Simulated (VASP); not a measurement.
VASP runs on TiB2 (space group P1) share one base input (PBE GGA, plane waves, VASP's PBE PAW potentials (set 64)) and change the settings named in each case.

**POSCAR**
```
TiB2
1
    1.5150000000    -2.6240570000     0.0000000000
    1.5150000000     2.6240570000     0.0000000000
    0.0000000000     0.0000000000     3.2300000000
Ti B
1 2
Direct
 -0.0093280000  -0.0017400000   0.0035360000
  0.3360130000   0.6539170000   0.4790170000
  0.6733150000   0.3478230000   0.5174470000
```

**KPOINTS**
```
Automatic mesh
0
Gamma
10 10 8
0 0 0
```

**INCAR**
```
# general
SYSTEM =TiB2
PREC   =Accurate
ENCUT  =700
LREAL  =F
LASPH  =T

# electronic loop
EDIFF  =1E-7
NELM   =100
ALGO   =Normal
LMAXMIX=4

# smearing
ISMEAR =1
SIGMA  =0.1

# functional
GGA    =PE

# ions
ISIF   =2

# output
LWAVE  =F
LCHARG =F
```

POTCAR, in this order: Ti_sv B (PBE.64 set). Program: vasp_std.

| change | P (GPa) | electronic steps |
|---|---|---|
| base run | 1.31 | 14 |
| NBANDS = 10, NEDOS = 601 | 1.28 | 14 |
| NBANDS = 11, NEDOS = 601 | 1.28 | 14 |
| NBANDS = 13, NEDOS = 601 | 1.31 | 14 |
| NBANDS = 17, NEDOS = 601 | 1.31 | 14 |
| NBANDS = 25, NEDOS = 601 | 1.30 | 14 |
| NBANDS = 41, NEDOS = 601 | 1.31 | 14 |

The structure was generated: TiB2 was put into the AlB2 structure type, which is its known phase. The cell was not relaxed at this level, atoms are displaced from their ideal sites.
